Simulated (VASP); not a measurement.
Given:

```
CELL_PARAMETERS angstrom
      1.25644    -2.17621     0.00000
      1.25644     2.17621     0.00000
      0.00000     0.00000     7.64833
ATOMIC_POSITIONS crystal
  B  0.33333 0.66667 0.25000
  B  0.66667 0.33333 0.75000
  N  0.66667 0.33333 0.25000
  N  0.33333 0.66667 0.76307
```

Method: PBE GGA, VASP's PBE PAW potentials (set 64) (plane waves; VASP 6.6.1). Run with 600 eV cut-off, 10×10×4 Γ-centred mesh, Gaussian smearing of 0.050 eV, potentials B N.

Without a dispersion term in the relaxation, distances and binding between the weakly bound layers, chains or molecules are unreliable, and so is what depends on them.

Which forces act on the atoms, in eV/Å?

```csv
atom,Fx,Fy,Fz
B1,0.000,0.000,-0.052
B2,0.000,0.000,1.382
N3,0.000,0.000,0.061
N4,0.000,0.000,-1.391
```

Give the stress tensor in GPa (positive for a compressed cell).

```
-0.42   0.00   0.00
 0.00  -0.42   0.00
 0.00   0.00  -0.37
```
The pressure is its mean diagonal, -0.40 GPa.

The compound is BN in the hex structure. This cell was strained or had an atom moved on purpose.
